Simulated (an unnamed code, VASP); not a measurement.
# MoSeS: VASP beside the unnamed code, part 2 of 2

One calculation is typed for both programs; each brings its own data sets. How far apart do they land? The cell is taken from a series of runs on this material, whose earlier steps may have relaxed, scaled, displaced or heated it; both programs get it as it stands.

VASP 6.6.1 and the unnamed code.

So far: Starting point; the unnamed code: single point, HSE06.

### Step 3. VASP: single point, HSE06

Level of this step: HSE06, no spin polarisation; plane waves and PAW (Mo_sv, S, Se) (VASP).

The same cell, functional and mesh now go to VASP, with its own data sets.

Lines of VASP's logs that name or quote its potential files are left out.

The run reads the wave functions of an earlier VASP run, which isn't shown here.

INCAR reads:

```
SYSTEM = MoSeS
PREC = Accurate
ENCUT = 400
EDIFF = 1E-06
NELM = 100
ISMEAR = 0
SIGMA = 0.01
LREAL = .FALSE.
ALGO = Normal
LHFCALC = .TRUE.
AEXX = 0.25
GGA = PE
HFSCREEN = 0.208
LASPH = .TRUE.
NBANDS = 19
PRECFOCK = Fast
LORBIT = 11
LWAVE = .FALSE.
LCHARG = .FALSE.
KPAR = 8
NCORE = 2
ISIF = 2
LDIPOL = .TRUE.
IDIPOL = 3
DIPOL = 0.5 0.5 0.501
LVHAR = .TRUE.
```

POSCAR reads:

```
MoSeS
1.0
    3.1812611196      0.0000000000      0.0000000000
   -1.5906305598      2.7550529456      0.0000000000
    0.0000000000      0.0000000000     29.6000000000
Mo S Se
1 1 1
Direct
    0.3333333333      0.6666666667      0.5028910740
    0.6666666667      0.3333333333      0.5542045158
    0.6666666667      0.3333333333      0.4457954842
```

KPOINTS reads:

```
Automatic mesh
0
Gamma
9 9 1
0 0 0
```

PAW data sets: Mo_sv, S and Se (PBE family, release 64).

Command:

```sh
$ mpirun -np 16 vasp_std
```

Numbers of over 12 decimals in the logs are rounded to 6 here.

Output:

```text
[banner, memory and clock lines left out]
running   16 mpi-ranks, on    1 nodes
 distrk:  each k-point on    2 cores,    8 groups
 distr:  one band on    2 cores,    1 groups

 POSCAR found type information on POSCAR MoS Se
 POSCAR found :  3 types and       3 ions
 LDA part: xc-table for (Slater+PW92), standard interpolation
 found WAVECAR, reading the header
 POSCAR, INCAR and KPOINTS ok, starting setup
 FFT: planning ... GRIDC
 FFT: planning ... GRID_SOFT
 FFT: planning ... GRID
 reading WAVECAR
 the WAVECAR file was read successfully
 initial charge from wavefunction
 entering main loop
       N       E                     dE             d eps       ncg     rms          rms(c)
DAV:   1    -0.250874577213E+02   -0.25087E+02   -0.77048E-01   527   0.612E+00    0.292E+00
DAV:   2    -0.250598773240E+02    0.27580E-01   -0.16258E-01   498   0.309E+00    0.150E+00
DAV:   3    -0.250632762217E+02   -0.33989E-02   -0.90446E-03   566   0.593E-01    0.783E-01
DAV:   4    -0.250616730470E+02    0.16032E-02   -0.82443E-03   504   0.510E-01    0.403E-01
DAV:   5    -0.250617234906E+02   -0.50444E-04   -0.10449E-03   529   0.236E-01    0.212E-01
DAV:   6    -0.250616775870E+02    0.45904E-04   -0.44430E-04   501   0.131E-01    0.122E-01
DAV:   7    -0.250616736664E+02    0.39206E-05   -0.35573E-05   547   0.517E-02    0.623E-02
DAV:   8    -0.250616737742E+02   -0.10787E-06   -0.18865E-05   572   0.268E-02    0.314E-02
DAV:   9    -0.250616748839E+02   -0.11096E-05   -0.39049E-06   487   0.134E-02    0.184E-02
DAV:  10    -0.250616776333E+02   -0.27495E-05   -0.13450E-06   460   0.645E-03    0.102E-02
DAV:  11    -0.250616799461E+02   -0.23127E-05   -0.57782E-07   412   0.487E-03    0.548E-03
DAV:  12    -0.250616826210E+02   -0.26749E-05   -0.38061E-07   423   0.313E-03    0.339E-03
DAV:  13    -0.250616847096E+02   -0.20886E-05   -0.27863E-07   399   0.231E-03    0.251E-03
DAV:  14    -0.250616868152E+02   -0.21056E-05   -0.23078E-07   399   0.200E-03    0.209E-03
DAV:  15    -0.250616887276E+02   -0.19124E-05   -0.18215E-07   380   0.171E-03    0.186E-03
DAV:  16    -0.250616902892E+02   -0.15616E-05   -0.15504E-07   394   0.147E-03    0.171E-03
DAV:  17    -0.250616920638E+02   -0.17746E-05   -0.13793E-07   366   0.136E-03    0.159E-03
DAV:  18    -0.250616933521E+02   -0.12883E-05   -0.11546E-07   362   0.123E-03    0.149E-03
DAV:  19    -0.250616944426E+02   -0.10905E-05   -0.10107E-07   364   0.114E-03    0.141E-03
DAV:  20    -0.250616958744E+02   -0.14318E-05   -0.97818E-08   344   0.111E-03    0.134E-03
DAV:  21    -0.250616968240E+02   -0.94962E-06   -0.82181E-08   359   0.101E-03
   1 F= -.25061697E+02 E0= -.25061697E+02  d E =-.412178E-33
```

Parts of OUTCAR (step 3):

```text
ion  position               nearest neighbor table
   1  0.333  0.667  0.503-   2 2.38   2 2.38   2 2.38   3 2.50   3 2.50   3 2.50
   2  0.667  0.333  0.554-   1 2.38   1 2.38   1 2.38
   3  0.667  0.333  0.446-   1 2.50   1 2.50   1 2.50

  LATTYP: Found a hexagonal cell.
 ALAT       =     3.1812611196
 C/A-ratio  =     9.3044861416

 Subroutine GETGRP returns: Found  6 space group operations
 (whereof  6 operations were pure point group operations)

The static configuration has the point symmetry C_3v.

 Found     12 irreducible k-points:

   k-points           NKPTS =     12   k-points in BZ     NKDIM =     81   number of bands    NBANDS=     19

   dimension x,y,z NGX =    24 NGY =   24 NGZ =  196
   dimension x,y,z NGXF=    48 NGYF=   48 NGZF=  392

   ENCUT  =  400.0 eV  29.40 Ry    5.42 a.u.   5.19  5.19 48.27*2*pi/ulx,y,z

   NELECT =      26.0000    total number of electrons

 k-points in reciprocal lattice and weights: Automatic mesh
   0.00000000  0.00000000  0.00000000       0.012
   0.11111111  0.00000000  0.00000000       0.074
   0.22222222 -0.00000000  0.00000000       0.074
   0.33333333 -0.00000000  0.00000000       0.074
   0.44444444 -0.00000000  0.00000000       0.074
   0.11111111  0.11111111  0.00000000       0.074
   0.22222222  0.11111111  0.00000000       0.148
   0.33333333  0.11111111  0.00000000       0.148
   0.44444444  0.11111111  0.00000000       0.074
   0.22222222  0.22222222  0.00000000       0.074
   0.33333333  0.22222222  0.00000000       0.148
   0.33333333  0.33333333  0.00000000       0.025

  exchange ACFDT corr.  =         0.00000000  see jH, gK, PRB 81, 115126

 dipolmoment           0.000000      0.000000      0.042459 electrons x Angstroem

 average (electrostatic) potential at core
       1 -79.2724       2 -90.7346       3 -57.5041

 E-fermi :  -3.2959

 k-point     1 :       0.0000    0.0000    0.0000
  band No.  band energies     occupation
    ...
      9      -6.2849      2.00000
     10      -5.7495      2.00000
     11      -4.7020      2.00000
     12      -4.7020      2.00000
     13      -3.5514      2.00000
     14       0.3460      0.00000
     15       0.3460      0.00000
     16       0.7295      0.00000
     17       0.7295      0.00000
     18       1.9683      0.00000
    ...

 k-point     2 :       0.1111    0.0000    0.0000
  band No.  band energies     occupation
    ...
      9      -6.1364      2.00000
     10      -6.1170      2.00000
     11      -4.9736      2.00000
     12      -4.6440      2.00000
     13      -3.6285      2.00000
     14      -0.0556      0.00000
     15       0.1220      0.00000
     16       0.3808      0.00000
     17       0.7365      0.00000
     18       2.2563      0.00000
    ...

 k-point     3 :       0.2222   -0.0000    0.0000
  band No.  band energies     occupation
    ...
      9      -7.0713      2.00000
     10      -6.0421      2.00000
     11      -5.1397      2.00000
     12      -4.9655      2.00000
     13      -4.0945      2.00000
     14      -0.7557      0.00000
     15      -0.1345      0.00000
     16       0.2251      0.00000
     17       1.3211      0.00000
     18       2.9674      0.00000
    ...

  Total        1.0217960      1.0217960      0.2198176     -0.0000000      0.0000000      0.0000000
  in kB        6.3103549      6.3103549      1.3575380     -0.0000000      0.0000000      0.0000000
  external PRESSURE =       4.6594159 kB  Pullay stress =       0.0000000 kB

  energy-cutoff  :      400.00
  volume of cell :      259.43
      direct lattice vectors                 reciprocal lattice vectors
     3.181261120  0.000000000  0.000000000     0.314340748  0.181484715  0.000000000
    -1.590630560  2.755052946  0.000000000     0.000000000  0.362969431  0.000000000
     0.000000000  0.000000000 29.600000000     0.000000000  0.000000000  0.033783784

 POSITION                                       TOTAL-FORCE (eV/Angst)
 -----------------------------------------------------------------------------------
     -0.00000      1.83670     14.88558         0.000000     -0.000000     -0.033227
      1.59063      0.91835     16.40445        -0.000000      0.000000      0.122461
      1.59063      0.91835     13.19555         0.000000     -0.000000     -0.089234
 -----------------------------------------------------------------------------------
    total drift:                               -0.000000      0.000000     -0.000821

  FREE ENERGIE OF THE ION-ELECTRON SYSTEM (eV)
  ---------------------------------------------------
  free  energy   TOTEN  =       -25.0616968240 eV

  energy  without entropy=      -25.0616968240  energy(sigma->0) =      -25.06169682

 vacuum level on the upper side and lower side of the slab         3.072         2.197

 total charge
# of ion       s       p       d       tot
------------------------------------------
    1        2.292   6.230   3.948  12.470
    2        1.356   2.362   0.000   3.718
    3        1.493   2.392   0.073   3.958
--------------------------------------------------
tot          5.142  10.984   4.021  20.147

[... 3 further parts left out ...]
```

This run has no spin polarisation, so a moment on Mo, if there is one, isn't seen. The k-mesh is coarse for exact exchange; levels may shift by about 0.1 eV on a finer one.

### Step 4. Differences

Known differences besides the potentials themselves: exact exchange at q = 0 is treated differently, which shows on coarse meshes; VASP keeps PBE cores, the unnamed code makes them for the functional; fixed occupations in the unnamed code, narrow Gaussian smearing in VASP; the unnamed code cuts the interaction across the vacuum, VASP repeats the sheet with a dipole correction (LDIPOL); the data sets hold 36 valence electrons in the unnamed code (on its PAW soft_1 files) and 26 in VASP; the cutoff is 420 eV in the unnamed code and 400 eV in VASP; VASP takes a coarser grid for exact exchange (PRECFOCK = Fast). Total energies have different zeros and are not compared.

Compared:

| quantity | unnamed code | VASP | difference |
| --- | --- | --- | --- |
| gap on the k mesh (eV) | 2.241 | 2.241 | 0.000 |

A gap on the mesh is an upper bound, since the band edges may lie between its points. Where the cell holds vacuum, a pressure given here is an average over it and none of the material.

### Step 5. What came out

```
difference in gap on the k mesh (single point, HSE06) : 4.3e-4 eV
```

In words: The difference in gap on the k mesh is 4.3e-4 eV (single point, HSE06), within the 0.08 eV picked in this series as the mark of a large difference. The data sets hold unlike numbers of valence electrons (36 in the unnamed code and 26 in VASP), so part of the differences may come from the potentials. Such differences can come from data sets, numerical settings and the points named under the comparisons, not from the functional's error against experiment.

[Lines on the potential files, build, host, timing and source positions are cut from VASP's logs without a mark.]

[Logs are printed without paths, hosts, clocks, repeated set-up lines and the standing remarks that a program may print on its own settings, such as how far it seeks lower states.]

[Hosts, paths, dates, database ids (printed as entryN), source tags and the programs' standing remarks are cut or masked in the printed files.]

[VASP runs that did not converge can be left out without a line of their own.]
